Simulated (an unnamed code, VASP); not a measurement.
## Cross-check of HC4 (zigzag C ribbon N=4 H edges) between VASP and the unnamed code

One calculation is typed for both programs; each brings its own data sets. How far apart do they land? The cell is taken from a series of runs on this material, whose earlier steps may have relaxed, scaled, displaced or heated it; both programs get it as it stands.

Program: the unnamed code. Level of theory: plane waves, with VASP 6.6.1 beside it; HSE06. Results are calculated unless marked as measured.

**1. Set-up**

The cell holds 10 atoms: 2 H and 8 C. Its edges and angles: a = 16.240 Å, b = 7.000 Å, c = 2.463 Å, α = 90.0°, β = 90.0°, γ = 90.0°. Vacuum lies along a and b. The structure's axis is c.

**2. The unnamed code: single point, HSE06**

The unnamed code runs on its default PAW (the set named soft_2) files.

With cell and atoms fixed, the geometry can't cause a difference; cores, projectors, grids and the points listed under the comparison can.

input.yaml reads:

```yaml
crystal:
  lattice:
    - [16.24, 0.0, 0.0]
    - [0.0, 7.0, 0.0]
    - [0.0, 0.0, 2.4629816007]
  atoms:
    - { symbol: H, position: [0.214197928, 0.5, 0.0] }
    - { symbol: C, position: [0.281445845, 0.5, 0.0], spin: 0.05 }
    - { symbol: C, position: [0.45579989, 0.5, 0.0] }
    - { symbol: C, position: [0.544200086, 0.5, 0.0] }
    - { symbol: C, position: [0.718554163, 0.5, 0.0], spin: -0.05 }
    - { symbol: H, position: [0.78580209, 0.5, 0.0] }
    - { symbol: C, position: [0.323388449, 0.5, 0.5] }
    - { symbol: C, position: [0.412357164, 0.5, 0.5] }
    - { symbol: C, position: [0.587642825, 0.5, 0.5] }
    - { symbol: C, position: [0.676611558, 0.5, 0.5] }
magnetization:
  spin_polarized: true
kpoints:
  mp_grid: { grid: [1, 1, 13] }
scf:
  occupations: { method: fermi_dirac, width: 0.05 }
hamiltonian:
  xc: hse06
```

Launch:

```bash
$ dft run input.yaml --threads 8 --pin off --max-ram 16384MiB --backend cpu --events-out ev --progress --plain --runs-dir out
```

Numbers of over 12 decimals in the logs are rounded to 6 here.

Output:

```text
exact exchange: scf.exx.singularity resolves to wigner_seitz, which cuts the screened interaction at the faces of the exchange supercell's Wigner-Seitz cell, so that each pair interacts once, at the shortest of its separations (the periodic images that this leaves out come, for a point-like exchange hole, to about 0.041 eV on a filled level). The cut falls within the interaction's reach, and what an exchange supercel [...]
Engine: dft, aarch64-unknown-linux-gnu
Pseudopotentials: kind: paw
Pseudopotential: H, paw, valence charge 1, recommended cutoff 420 eV (normal), H.paw
Pseudopotential: C, paw, valence charge 4, recommended cutoff 420 eV (normal), C.paw
Functional definition: HSE06
  parameter a = 0.25
  parameter omega = 0.11/bohr
  exchange = pbe_x - a*pbe_x_sr(omega) + a*exact_x_sr(omega)
  correlation = pbe_c
Crystal: 10 atoms, lattice volume = 279.992 Å³
Basis set: ecut = 420 eV, 5449 PW (Γ)
Bands: 28, of which v1, the nominal top of the filled ones, is band 17 counted from 1 (16 counted from 0)
Symmetry: 4 space group operations
Space group: Pmm2 (ITA 25), of the structure as read, at distance tolerance 6.5e-5 Å
Magnetic group: BNS 47.251 (UNI 349), of the structure as read, at distance tolerance 6.5e-5 Å
k-points: 7 of 13
Non-local potential: H, projectors of the file, l = 0: 2, l = 1: 1
Non-local potential: C, projectors of the file, l = 0: 2, l = 1: 2, l = 2: 1
PAW form: soft (Blöchl's): semilocal exchange-correlation on the pseudo side does not see the compensation charge
PAW frozen core: C, regenerated for the run's functional, and the local potential with it (the file was generated under x = pbe(κ = 0.804, μ = 0.219515), c = pbe(β = 0.066725))
PAW one-centre angular grid: H, 110 points (default); XC on 64 Gauss nodes
PAW one-centre angular grid: C, 110 points (default); XC on 64 Gauss nodes
Initial density: superposition of atomic densities (neutral atoms: chi_scale 0, normalization atom)
Starting moments: Σ|m| = 0.1 μB on 2 of 10 sites
Starting magnetic order: antiferromagnet; an inversion exchanges its spin sublattices: spin-degenerate at every k-point
Initial wavefunctions: pseudopotential atomic-orbital guess
Functional: x = pbe(κ = 0.804, μ = 0.219515), c = pbe(β = 0.066725), warm-up for x = pbe(κ = 0.804, μ = 0.219515) + 0.25 (exact − pbe) at short range (hse, ω = 0.207870 Å⁻¹), c = pbe(β = 0.066725); HSE06 as pw.x's `hse` composes it (authors' and Libxc's form: `xc: wpbeh`)
iter 1 solved again at ethr=4.23e-2 eV; its pass at ethr=1.00e-1 eV (dr2=1.44e1 eV) is discarded
SCF iter   1: F=—  HF=-2044.548091 eV  |F-HF|=—  |Δ(HF+E_count)|=         —  Δρ=3.58e-2 (↑3.58e-2 ↓3.58e-2)  dr2=1.44e1  dr2_m=1.32e-3  M=0.000 μB ∫|m|=0.110 μB  β_m=1.00  ethr=4.23e-2  ⟨swp⟩=2.7  Hψ=2295  notcnv=0
preconditioner: auto → none  [metal: Δε(μ)=0.069 eV  Ē_g=16.323 eV  σ=0.050 eV  W_gap=0.33  n_scr=32 (ndim 8)  ℏωp=12.9 eV  f_vac=0.585  D(μ)=2.76/eV (n_scr^D=16)  sad-step TF]
SCF iter   2: F=—  HF=-2042.220669 eV  |F-HF|=—  |Δ(HF+E_count)|=    2.33e0  Δρ=2.55e-2 (↑2.55e-2 ↓2.55e-2)  dr2=8.25e0  dr2_m=2.94e-3  M=0.000 μB ∫|m|=0.211 μB  β_m=1.00  ethr=4.23e-2  ⟨swp⟩=2.3  Hψ=788  notcnv=0
iter 3 solved again at ethr=1.30e-3 eV; its pass at ethr=2.43e-2 eV (dr2=4.42e-1 eV) is discarded
SCF iter   3: F=—  HF=-2038.944266 eV  |F-HF|=—  |Δ(HF+E_count)|=    3.28e0  Δρ=5.94e-3 (↑5.94e-3 ↓5.93e-3)  dr2=4.55e-1  dr2_m=4.37e-3  M=-0.000 μB ∫|m|=0.357 μB  β_m=1.00  ethr=1.30e-3  ⟨swp⟩=4.6  Hψ=2048  notcnv=0  defer=4
SCF iter   4: F=—  HF=-2038.898883 eV  |F-HF|=—  |Δ(HF+E_count)|=   4.54e-2  Δρ=3.90e-3 (↑3.88e-3 ↓3.90e-3)  dr2=1.79e-1  dr2_m=2.96e-3  M=-0.000 μB ∫|m|=0.483 μB  β_m=1.00  ethr=1.30e-3  ⟨swp⟩=4.1  Hψ=920  notcnv=0
SCF iter   5: F=—  HF=-2038.864112 eV  |F-HF|=—  |Δ(HF+E_count)|=   3.48e-2  Δρ=1.17e-3 (↑1.17e-3 ↓1.05e-3)  dr2=7.48e-3  dr2_m=1.06e-3  M=-0.000 μB ∫|m|=0.567 μB  β_m=1.00  ethr=5.27e-4  ⟨swp⟩=5.6  Hψ=1023  notcnv=0  defer=22
[...]
SCF iter   7: F=—  HF=-2038.867352 eV  |F-HF|=—  |Δ(HF+E_count)|=   1.07e-3  Δρ=5.83e-4 (↑5.83e-4 ↓3.57e-4)  dr2=2.39e-3  dr2_m=3.31e-4  M=-0.000 μB ∫|m|=0.634 μB  β_m=0.29  ethr=7.74e-6  ⟨swp⟩=3.8  Hψ=727  notcnv=0  defer=4
SCF iter   8: F=—  HF=-2038.867560 eV  |F-HF|=—  |Δ(HF+E_count)|=   2.08e-4  Δρ=4.58e-4 (↑3.50e-4 ↓4.58e-4)  dr2=6.26e-4  dr2_m=2.93e-4  M=0.000 μB ∫|m|=0.641 μB  β_m=0.26  ethr=7.02e-6  ⟨swp⟩=2.6  Hψ=708  notcnv=0  defer=2
SCF iter   9: F=—  HF=-2038.868221 eV  |F-HF|=—  |Δ(HF+E_count)|=   6.61e-4  Δρ=3.20e-4 (↑2.67e-4 ↓3.20e-4)  dr2=1.77e-4  dr2_m=1.81e-4  M=0.000 μB ∫|m|=0.657 μB  β_m=0.36  ethr=1.84e-6  ⟨swp⟩=3.0  Hψ=711  notcnv=0  defer=2
[...]
SCF 1 stopped early in 11 iterations: F = -2038.868860 eV  dr2 = 5.81e-6
  greatest PAW one-centre occupation: 0.678 electrons in one spin orbital (limit 2), on the C atom at site 1 (counted from 0), in its partial waves of l = 0
Initial density: handed on by an earlier stage of this run
Starting moments: Σ|m| = 0.1 μB on 2 of 10 sites; this step starts from the density that it was given
Initial wavefunctions: those handed on with the density
Functional: x = pbe(κ = 0.804, μ = 0.219515) + 0.25 (exact − pbe) at short range (hse, ω = 0.207870 Å⁻¹), c = pbe(β = 0.066725); HSE06 as pw.x's `hse` composes it (authors' and Libxc's form: `xc: wpbeh`)
Exchange kernel: α = 0.2500, screened, ω = 0.2079 Å⁻¹, Wigner–Seitz truncation, v(0) = 896.2961 eV·Å³, q-mesh 1×1×13, nearest image of the exchange supercell L = 7.00 Å, pair-density grid 75×36×15, without the augmentation charges, whose exchange is taken in its separable form by FFT convolution over the k-point mesh (sized by the pseudopotential files, 120×45×18 at the most), smooth part of the exact exchange by density-matrix convolution
Frozen-core exchange: fock
[...]
preconditioner: auto → none  [insulator: Δε(μ)=1.158 eV  Ē_g=15.859 eV  σ=0.050 eV  W_gap=1.00  n_scr=32 (ndim 8)  ℏωp=12.9 eV  f_vac=0.639  D(μ)=0.00/eV (n_scr^D=0)]
[...]
SCF iter   4: F=—  HF=-2038.919130 eV  |F-HF|=—  |Δ(HF+E_count)|=   2.00e-3  Δρ=4.95e-4 (↑4.80e-4 ↓4.95e-4)  dr2=1.32e-3  dr2_m=5.09e-4  M=0.000 μB ∫|m|=1.111 μB  β_m=0.75  ethr=1.71e-7  ⟨swp⟩=4.1  Hψ=1161  notcnv=0
SCF iter   5: F=—  HF=-2038.919977 eV  |F-HF|=—  |Δ(HF+E_count)|=   8.48e-4  Δρ=3.24e-4 (↑3.24e-4 ↓2.93e-4)  dr2=9.43e-4  dr2_m=1.91e-4  M=-0.000 μB ∫|m|=1.150 μB  β_m=0.66  ethr=1.71e-7  ⟨swp⟩=4.0  Hψ=1145  notcnv=0
SCF iter   6: F=—  HF=-2038.920330 eV  |F-HF|=—  |Δ(HF+E_count)|=   3.53e-4  Δρ=1.42e-4 (↑1.29e-4 ↓1.42e-4)  dr2=3.68e-5  dr2_m=3.86e-5  M=0.000 μB ∫|m|=1.200 μB  β_m=0.71  ethr=1.71e-7  ⟨swp⟩=4.0  Hψ=1092  notcnv=0
SCF iter   7: F=—  HF=-2038.920422 eV  |F-HF|=—  |Δ(HF+E_count)|=   9.21e-5  Δρ=5.60e-5 (↑5.60e-5 ↓5.05e-5)  dr2=2.98e-5  dr2_m=5.58e-6  M=-0.000 μB ∫|m|=1.220 μB  β_m=0.64  ethr=9.06e-8  ⟨swp⟩=3.8  Hψ=985  notcnv=0
SCF iter   8: F=-2038.920420 eV  HF=-2038.920425 eV  |F-HF|=5.05e-6  |Δ(HF+E_count)|=   2.97e-6  Δρ=2.92e-5 (↑2.92e-5 ↓2.91e-5)  dr2=6.91e-6  dr2_m=1.89e-6  M=0.000 μB ∫|m|=1.226 μB  ethr=8.44e-8  ⟨swp⟩=3.0  Hψ=825  notcnv=0
SCF 2 stopped early in 8 iterations: F = -2038.920420 eV  dr2 = 6.91e-6
  greatest PAW one-centre occupation: 0.683 electrons in one spin orbital (limit 2), on the C atom at site 4 (counted from 0), in its partial waves of l = 0
hybrid outer 1: dexx = +4.566e-2 eV, tail = 7.28e-5 eV
Exchange kernel: α = 0.2500, screened, ω = 0.2079 Å⁻¹, Wigner–Seitz truncation, v(0) = 896.2961 eV·Å³, q-mesh 1×1×13, nearest image of the exchange supercell L = 7.00 Å, pair-density grid 75×36×15, without the augmentation charges, whose exchange is taken in its separable form by FFT convolution over the k-point mesh (sized by the pseudopotential files, 120×45×18 at the most), smooth part of the exact exchange by density-matrix convolution
Frozen-core exchange: fock
SCF iter   1: F=—  HF=-2038.920726 eV  |F-HF|=—  |Δ(HF+E_count)|=         —  Δρ=2.51e-5 (↑2.51e-5 ↓2.47e-5)  dr2=2.25e-6  dr2_m=8.17e-7  M=0.000 μB ∫|m|=1.227 μB  β_m=0.30  ethr=1.07e-6  ⟨swp⟩=6.4  Hψ=1119  notcnv=0
preconditioner: auto → none  [insulator: Δε(μ)=1.547 eV  Ē_g=15.918 eV  σ=0.050 eV  W_gap=1.00  n_scr=32 (ndim 8)  ℏωp=12.9 eV  f_vac=0.640  D(μ)=0.00/eV (n_scr^D=0)]
SCF iter   2: F=—  HF=-2038.920728 eV  |F-HF|=—  |Δ(HF+E_count)|=   1.56e-6  Δρ=2.07e-5 (↑2.07e-5 ↓2.01e-5)  dr2=8.79e-7  dr2_m=7.75e-7  M=-0.000 μB ∫|m|=1.227 μB  β_m=0.46  ethr=6.22e-9  ⟨swp⟩=3.7  Hψ=880  notcnv=0
SCF iter   3: F=—  HF=-2038.920728 eV  |F-HF|=—  |Δ(HF+E_count)|=   5.22e-7  Δρ=1.36e-5 (↑1.36e-5 ↓1.36e-5)  dr2=1.21e-7  dr2_m=4.23e-7  M=0.000 μB ∫|m|=1.228 μB  β_m=0.62  ethr=2.46e-9  ⟨swp⟩=3.1  Hψ=796  notcnv=0  defer=1
SCF iter   4: F=—  HF=-2038.920729 eV  |F-HF|=—  |Δ(HF+E_count)|=   5.03e-7  Δρ=6.75e-6 (↑6.29e-6 ↓6.75e-6)  dr2=3.22e-8  dr2_m=1.05e-7  M=0.000 μB ∫|m|=1.228 μB  β_m=0.76  ethr=3.09e-10  ⟨swp⟩=4.6  Hψ=1057  notcnv=0  defer=4
SCF iter   5: F=-2038.920729 eV  HF=-2038.920729 eV  |F-HF|=3.95e-8  |Δ(HF+E_count)|=   1.63e-7  Δρ=2.90e-6 (↑2.90e-6 ↓2.52e-6)  dr2=5.68e-8  dr2_m=1.28e-8  M=-0.000 μB ∫|m|=1.229 μB  ethr=7.80e-11  ⟨swp⟩=4.4  Hψ=1134  notcnv=0  defer=8
SCF 3 converged in 5 iterations: F = -2038.920729 eV  dr2 = 5.68e-8
  greatest PAW one-centre occupation: 0.683 electrons in one spin orbital (limit 2), on the C atom at site 1 (counted from 0), in its partial waves of l = 0
hybrid outer 2: dexx = +3.281e-6 eV, tail = 1.71e-7 eV, Δε = 2.85e-3 eV (about 1.99e-4 eV left of the loop's levels)
this state was not tested for a lower state beside it, because the functional holds exact exchange (a hybrid, or Hartree-Fock), whose exchange loop this test does not read (fock_operator); the stability check (scf.self_checks: high) cannot read this state: a pseudopotential is PAW: the check reads norm-conserving sets alone
hybrid SCF converged: 2 outer / 13 inner (+11 warm-up), last move |dexx| = 3.28e-6 eV, tail = 1.71e-7 eV
Magnetization: -0.0000 μB (17.0000 up, 17.0000 down)
Absolute magnetization: 1.2286 μB (∫|ρ↑−ρ↓|, with the PAW one-centre terms)
Spin contamination: 0.3089 ħ² per cell (⟨S²⟩ above its minimum at these occupations)
Per-site moments (μB) at R_I (Å): [(-0.0031951, 0.450494), (0.068928, 0.450494), (-0.041009, 0.585447), (0.041009, 0.585447), (-0.068928, 0.450494), (0.00319521, 0.450494), (-0.049706, 0.580517), (0.054045, 0.585447), (-0.054045, 0.585447), (0.049706, 0.580517)]
Free energy (F): -2038.920729 eV
Frozen-core exchange: fock
Harris-Foulkes:  -2038.920729 eV  (|F-HF|=3.95e-8)
Internal energy: -2038.920729 eV  (E = F + TS)
E sigma→0 (E₀):  -2038.920729 eV
Entropy (-TS):   -0.000000 eV (-0.000 meV/atom)
Fermi energy:    -1.060727 eV
--- Per-component energies (eV) ---
  E_band       = -384.801666
  E_kinetic    = 749.978900
  E_local      = -6731.710055  (includes V_loc(G=0)·N_el)
  E_nonlocal   = 217.838957
  E_hartree    = 2989.353809
  E_xc         = -324.417904
  E_vxc        = -398.202411  (∫ρ·V_xc dr)
  E_exx        = -75.419507  (= α·E_x^exact, valence–valence)
  E_paw        = -796.189060  (= ΣΔE_a)
  E_vpaw       = -50.571119  (= ΣTr[D̂ρ^β])
  E_aug_tail   = -0.002664  (compensation charges beyond the density's cutoff)
  E_ewald      = 1931.784541
  E_core_change = -0.137746  (= ΣΔE_core)
  E_smearing   = -0.000000  (= −TS)
  E_closure    = -0.000000  (closes the sum)
  Σ components = -2038.920729   (vs F -2038.920729, Δ=-6.82e-13)
--- Band table (eV; the first three rows and the last of 14) ---
  k-point 0 ↑: bands = [... 13 lower, -6.6023, -5.5387, -5.4312, -4.9217, 1.9052]
  k-point 1 ↑: bands = [... 13 lower, -6.6345, -5.9711, -5.5665, -4.7739, 2.0366]
  k-point 2 ↑: bands = [... 13 lower, -6.8747, -6.2119, -5.9999, -4.3331, 2.0168]
  k-point 6 ↓: bands = [... 13 lower, -4.6323, -3.9849, -3.4442, -2.0490, -0.2656]
  guard bands above this table: 10 of the run's 28 bands. The solve was not asked for them (output.publish_guard_bands: true or output.eigenvalues: true publishes all)
```

Elapsed: 31 s, on 8 threads of Arm Neoverse V2, shared host.

(Continued in part 2 of 2.)

[Lines on the potential files, build, host, timing and source positions are cut from VASP's logs without a mark.]

[Logs are printed without paths, hosts, clocks, repeated set-up lines and the standing remarks that a program may print on its own settings, such as how far it seeks lower states.]

[Hosts, paths, dates, database ids (printed as entryN), source tags and the programs' standing remarks are cut or masked in the printed files.]

[VASP runs that did not converge can be left out without a line of their own.]
